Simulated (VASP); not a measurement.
Given:

```yaml
crystal:
  lattice:
    - [3.80711, 0.00000, 0.00000]
    - [0.00000, 3.80711, 0.00000]
    - [0.00000, 0.00000, 3.80711]
  atoms:
    - { symbol: Cu, position: [0.00000, 0.50000, 0.50000] }
    - { symbol: Cu, position: [0.50000, 0.00000, 0.50000] }
    - { symbol: Cu, position: [0.50000, 0.50000, 0.00000] }
    - { symbol: Au, position: [0.00000, 0.00000, 0.00000] }
```

Level of theory: PBE GGA, VASP's PBE PAW potentials (set 64) (plane waves; VASP 6.6.1). Run with 300 eV cut-off, 9×9×9 Γ-centred mesh, Gaussian smearing of 0.27 eV, potentials Cu Au.

At this cut-off the stress carries a Pulay error, which pulls relaxed volumes low.

Question: Give the stress tensor in GPa (positive for a compressed cell).

Answer: 
```
-4.38   0.00   0.00
 0.00  -4.38   0.00
 0.00   0.00  -4.38
```
The pressure is its mean diagonal, -4.38 GPa.

The structure comes from a computed database's Cu3Au entry; how it stands against other phases isn't given here. The cell was not relaxed at this level.
